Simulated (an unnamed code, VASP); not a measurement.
**BaO: VASP beside the unnamed code**

Wanted: the spread between two codes on one cell, functional and k mesh. The cell is taken from a series of runs on this material, whose earlier steps may have relaxed or scaled it; both programs get it as it stands.

Calculated with the unnamed code; plane waves, with VASP 6.6.1 beside it; zone-centre phonons at PBEsol.

**1. Set-up**

The cell holds 4 atoms: 2 Ba and 2 O. Cell: a = 3.772 Å, b = 3.772 Å, c = 29.340 Å, α = 90.0°, β = 90.0°, γ = 90.0°. Vacuum lies along c.

**2. The unnamed code: zone-centre phonons, PBEsol**

The unnamed code runs on its default PAW (the set named soft_2) files.

Second derivatives magnify differences that forces hide, and they need a tight electronic threshold.

The input, input.yaml:

```yaml
crystal:
  lattice:
    - [2.6669695998, 2.6669695998, 0.0]
    - [-2.6669695998, 2.6669695998, 0.0]
    - [0.0, 0.0, 29.340001]
  atoms:
    - { symbol: Ba, position: [0.0, 0.0, 0.2216812008] }
    - { symbol: Ba, position: [0.5, 0.5, 0.3158102601] }
    - { symbol: O, position: [0.5, 0.5, 0.2313398737] }
    - { symbol: O, position: [0.0, 0.0, 0.3061515872] }
  periodic: [true, true, false]
kpoints:
  mp_grid: { grid: [8, 8, 1] }
hamiltonian:
  xc: pbesol
scf:
  occupations: { method: fixed }
output:
  eigenvalues: true
phonons:
  method: dfpt
  dielectric: true
```

Run with:

```sh
> dft run input.yaml --threads 8 --pin off --max-ram 14336MiB --backend cpu --events-out ev --progress --plain --runs-dir out
```

Numbers of over 12 decimals in the logs are rounded to 6 here.

What it wrote:

```text
Warning: phonons.dielectric: true without phonons.rigid_motions: the static dielectric tensor ε⁰ will be withheld (ε∞, Z* and the rows of modes are given); for a crystal or a slab, whose only rigid motions are the translations, set phonons.rigid_motions: translations
Warning: crystal.symmetry: narrowed to the stabiliser of the run's FFT grids — unitary ops 16 → 8. A phonons.method: dfpt run fills in the rows of the dynamical matrix that it does not solve by its symmetry operations, which is exact only for operations that map its FFT grids onto themselves: filled in by any other, the frequencies could depend on the order in which like atoms are typed, or, by more than the grids' own error, on where the crystal sits among the grids' points. Excluded: 8 operations. The run can therefore solve more perturbations, solve them on more k-points, or both, and cost more. [rest of the remark cut]
Engine: dft, x86_64-unknown-linux-gnu
Pseudopotentials: kind: paw
Pseudopotential: Ba, paw, valence charge 10, recommended cutoff 420 eV (normal), Ba.paw
Pseudopotential: O, paw, valence charge 6, recommended cutoff 420 eV (normal), O.paw
Functional definition: PBEsol
  exchange = pbesol_x
  correlation = pbesol_c
Crystal: 4 atoms, lattice volume = 417.375 Å³
Basis set: ecut = 420 eV, 8099 PW (Γ), exchange–correlation on 54×54×400 points (8 copies of the dense FFT grid, shifted against one another)
Bands: 20, of which v1, the nominal top of the filled ones, is band 16 counted from 1 (15 counted from 0)
Symmetry: 16 space group operations
k-points: 21 of 64 (irreducible under 2 space group operations, time reversal used)
Non-local potential: Ba, projectors of the file, l = 0: 3, l = 1: 2, l = 2: 2, l = 3: 2
Non-local potential: O, projectors of the file, l = 0: 2, l = 1: 2, l = 2: 1
PAW form: soft (Blöchl's): semilocal exchange-correlation on the pseudo side does not see the compensation charge
PAW frozen core: Ba, regenerated for the run's functional, and the local potential with it (the file was generated under x = pbe(κ = 0.804, μ = 0.219515), c = pbe(β = 0.066725))
PAW frozen core: O, regenerated for the run's functional, and the local potential with it (the file was generated under x = pbe(κ = 0.804, μ = 0.219515), c = pbe(β = 0.066725))
PAW one-centre angular grid: Ba, 194 points (default); XC on 64 Gauss nodes
PAW one-centre angular grid: O, 110 points (default); XC on 64 Gauss nodes
Initial density: superposition of atomic densities (neutral atoms: chi_scale 0, normalization atom), corrected by the library's trained network
Initial wavefunctions: pseudopotential atomic-orbital guess
Functional: x = pbesol(κ = 0.804, μ = 0.123457), c = pbesol(β = 0.046)
SCF iter   1: F=—  HF=-12851.744843 eV  |F-HF|=—  |Δ(HF+E_count)|=         —  Δρ=5.78e-3  dr2=1.35e-1  ethr=1.77e-3  ⟨swp⟩=8.0  Hψ=2797  notcnv=0  defer=39
preconditioner: auto → Resta (q_TF=auto, 1.778 Å⁻¹)  ε∞=1.8  [insulator: Δε(μ)=1.464 eV  Ē_g=10.754 eV  n_scr=36 (ndim 8)  ℏωp=9.6 eV  f_vac=0.765  ε∞_Penn≈1.8  vacuum switching on, ρ_ref=8.4e-3 e/Å³]
SCF iter   2: F=—  HF=-12851.741816 eV  |F-HF|=—  |Δ(HF+E_count)|=   3.03e-3  Δρ=5.09e-3  dr2=1.04e-1  ethr=4.22e-4  ⟨swp⟩=3.5  Hψ=1078  notcnv=0  defer=42
SCF iter   3: F=—  HF=-12851.720736 eV  |F-HF|=—  |Δ(HF+E_count)|=   2.11e-2  Δρ=4.90e-4  dr2=8.30e-4  ethr=3.23e-4  ⟨swp⟩=2.7  Hψ=684  notcnv=0  defer=41
SCF iter   4: F=—  HF=-12851.722073 eV  |F-HF|=—  |Δ(HF+E_count)|=   1.34e-3  Δρ=9.74e-5  dr2=4.83e-5  ethr=2.59e-6  ⟨swp⟩=5.0  Hψ=1190  notcnv=0  defer=42
SCF iter   5: F=—  HF=-12851.722075 eV  |F-HF|=—  |Δ(HF+E_count)|=   1.92e-6  Δρ=2.45e-5  dr2=3.12e-6  ethr=1.51e-7  ⟨swp⟩=2.9  Hψ=844  notcnv=0  defer=42
SCF iter   6: F=—  HF=-12851.721860 eV  |F-HF|=—  |Δ(HF+E_count)|=   2.15e-4  Δρ=3.86e-6  dr2=1.12e-7  ethr=9.74e-9  ⟨swp⟩=3.1  Hψ=942  notcnv=0  defer=41
SCF iter   7: F=—  HF=-12851.721860 eV  |F-HF|=—  |Δ(HF+E_count)|=   4.65e-8  Δρ=1.62e-6  dr2=2.80e-8  ethr=3.49e-10  ⟨swp⟩=2.7  Hψ=815  notcnv=0  defer=41
SCF iter   8: F=—  HF=-12851.721860 eV  |F-HF|=—  |Δ(HF+E_count)|=   3.06e-9  Δρ=3.86e-7  dr2=1.29e-9  ethr=8.74e-11  ⟨swp⟩=3.1  Hψ=876  notcnv=0  defer=41
SCF iter   9: F=-12851.721860 eV  HF=-12851.721860 eV  |F-HF|=3.27e-11  |Δ(HF+E_count)|=  4.44e-10  Δρ=4.80e-8  dr2=1.08e-11  ethr=1.00e-12  ⟨swp⟩=24.6  Hψ=5403  notcnv=0
SCF 1 converged in 9 iterations: F = -12851.721860 eV  dr2 = 1.08e-11
  greatest PAW one-centre occupation: 0.956 electrons in one spin orbital (limit 2), on the Ba atom at site 1 (counted from 0), in its partial waves of l = 0
DFPT response loops at Γ: preconditioner auto → none (the input reference at scf.mixing.eps_inf says where Resta's filter doesn't serve); β = 0.50; Broyden in place of MSR1
── the response to a field inside a basis, on 8×8×1 k-points: an SCF that follows is theirs, and a resumed run solves both again ──
Bands: 17, of which v1, the nominal top of the filled ones, is band 16 counted from 1 (15 counted from 0)
k-points: 10 of 64 (irreducible under 8 space group operations)
Initial density: handed on by an earlier stage of this run
Initial wavefunctions: pseudopotential atomic-orbital guess (no wavefunctions were taken with the density)
Eigensolver: Dense (10 Hₖ)
SCF iter   1: F=—  HF=-12851.721110 eV  |F-HF|=—  |Δ(HF+E_count)|=         —  Δρ=1.25e-4  dr2=1.75e-5  ethr=1.00e-1
preconditioner: auto → Resta (q_TF=auto, 1.778 Å⁻¹)  ε∞=1.9  [insulator: Δε(μ)=1.807 eV  Ē_g=10.197 eV  n_scr=36 (ndim 8)  ℏωp=9.6 eV  f_vac=0.763  ε∞_Penn≈1.9  vacuum switching on, ρ_ref=7.5e-3 e/Å³]
SCF iter   2: F=—  HF=-12851.721110 eV  |F-HF|=—  |Δ(HF+E_count)|=   1.80e-7  Δρ=5.97e-5  dr2=1.34e-5  ethr=5.46e-8
SCF iter   3: F=—  HF=-12851.721109 eV  |F-HF|=—  |Δ(HF+E_count)|=   1.01e-6  Δρ=4.14e-5  dr2=2.79e-6  ethr=4.18e-8
SCF iter   4: F=—  HF=-12851.721109 eV  |F-HF|=—  |Δ(HF+E_count)|=   2.16e-7  Δρ=1.11e-5  dr2=1.86e-7  ethr=8.73e-9
SCF iter   5: F=-12851.721109 eV  HF=-12851.721109 eV  |F-HF|=1.52e-9  |Δ(HF+E_count)|=   1.68e-8  Δρ=1.66e-6  dr2=5.57e-9  ethr=5.81e-10
SCF 1 converged in 5 iterations: F = -12851.721109 eV  dr2 = 5.57e-9
  greatest PAW one-centre occupation: 0.956 electrons in one spin orbital (limit 2), on the Ba atom at site 0 (counted from 0), in its partial waves of l = 0
DFPT response loops at Γ: mixed as the last ones told, above
SCF converged after 9 iterations
Free energy (F): -12851.721860 eV
Harris-Foulkes:  -12851.721860 eV  (|F-HF|=3.27e-11)
Internal energy: -12851.721860 eV  (E = F + TS)
E sigma→0 (E₀):  -12851.721860 eV
Fermi energy:    -2.670588 eV
--- Per-component energies (eV) ---
  E_band       = -388.488465
  E_kinetic    = 689.989167
  E_local      = -38604.108575  (includes V_loc(G=0)·N_el)
  E_nonlocal   = 213.971635
  E_hartree    = 18959.367815
  E_xc         = -482.895134
  E_vxc        = -462.746658  (∫ρ·V_xc dr)
  E_paw        = -10584.957732  (= ΣΔE_a)
  E_vpaw       = -144.334581  (= ΣTr[D̂ρ^β])
  E_aug_tail   = 0.004758  (compensation charges beyond the density's cutoff)
  E_ewald      = 16956.532764
  E_core_change = 0.373442  (= ΣΔE_core)
  E_smearing   = -0.000000  (= −TS)
  E_closure    = -0.000000  (closes the sum)
  Σ components = -12851.721860   (vs F -12851.721860, Δ=0.00e0)
--- Band table (eV; the first three rows and the last of 21) ---
  k-point 0: bands = [... 12 lower, -3.0569, -3.0569, -3.0264, -3.0264, -0.9764 (-0.9769°), -0.5672 (-0.5703°), -0.1678, 0.4204]
  k-point 1: bands = [... 12 lower, -3.2365, -3.2314, -3.2307, -3.2284, -0.8042 (-0.8047°), -0.4173 (-0.4202°), 0.2355, 0.5909]
  k-point 2: bands = [... 12 lower, -3.6809, -3.6388, -3.5085, -3.4884, -0.3460 (-0.3464°), 0.0219 (0.0198°), 1.0781, 1.1881]
  k-point 20: bands = [... 12 lower, -3.0203, -3.0203, -2.6706, -2.6706, 0.9561, 0.9561, 2.3516, 2.3516]
  ° read free of the cell's end (the report's vacuum.weakly_bound_levels)
--- Phonons (Γ-DFPT): 8 representative perturbations + reference, on 21 of 64 k-points (Σ response iterations 33) ---
  ASR residual: 7.565e-5 → 0.000e0 eV/Å²; symmetrization residual: 3.596e-6 eV/Å²
  The last average, over the group as it would stand without the narrowing to the FFT grids, took up to 2.170e-6 eV/Å² of the zone centre's force constants
  ASR residual per site (eV/Å²): 9.71e-6 9.79e-6 7.49e-5 7.56e-5
  Γ frequencies (cm⁻¹): 0.00 0.00 0.00 79.95 79.95 147.98 165.24 165.24 178.41 178.41 269.56 418.36
  ε∞ (high-frequency dielectric tensor):
        1.666520    -0.000000     0.000000
       -0.000000     1.666520     0.000000
        0.000000     0.000000     1.183675
  α∞ (the layer's polarisability for a field applied outside it; Å, Gaussian; ε∞ is over the cell's 29.340 Å):
        1.556192    -0.000000     0.000000
       -0.000000     1.556192     0.000000
        0.000000     0.000000     0.428845
  ε⁰ (static dielectric tensor): not given — the deck does not say what the cell's rigid motions are, and on a molecule in a box or a wire the rigid rotations would enter the sum over the modes at Γ. For a crystal or a slab, whose only rigid motions are the translations, set phonons.rigid_motions: translations.
  Born effective charges Z* (e; rows j = field, columns β = displacement):
    site 0:
         2.76052   -0.00000    0.00000
         0.00000    2.76052    0.00000
         0.00000    0.00000    0.45063
    site 1:
         2.76052   -0.00000   -0.00000
         0.00000    2.76052   -0.00000
         0.00000    0.00000    0.45063
    site 2:
        -2.76052    0.00000   -0.00000
        -0.00000   -2.76052   -0.00000
        -0.00000    0.00000   -0.45063
    site 3:
        -2.76052   -0.00000    0.00000
         0.00000   -2.76052    0.00000
         0.00000   -0.00000   -0.45063
  Z* charge neutrality: 1.779e-3 e pre-enforcement
  solved inside a basis spanned on kpoints, on 8×8×1 k-points, its susceptibility summed on 12×12×1: ε∞ is read to err by 3.8e-3, Z* by 1.2e-2 e (field_mesh: kpoints solves on kpoints); Z* is corrected for what the basis lacks
  optical modes at Γ without the LO–TO term, one row a degenerate level:
      ω (cm⁻¹)  modes    IR ((D/Å)²/amu)
         79.95      2             0.0000
        147.98      1             0.0000
        165.24      2            49.0764
        178.41      2             0.0000
        269.56      1             0.0000
        418.36      1             0.6539
```

It took 35 s on 8 threads of Intel Xeon Platinum 8488C (Sapphire Rapids), shared host; peak memory 1.6 GiB.

Reading the cycles: dr2 is the Hartree energy of the density residual (eV), the measure of convergence; HF is the Harris–Foulkes estimate of the energy, which meets the free energy F at convergence.

[end of part 1 of 3]

[Lines on the potential files, build, host, timing and source positions are cut from VASP's logs without a mark.]

[Logs are printed without paths, hosts, clocks, repeated set-up lines and the standing remarks that a program may print on its own settings, such as how far it seeks lower states.]

[Hosts, paths, dates, database ids (printed as entryN), source tags and the programs' standing remarks are cut or masked in the printed files.]
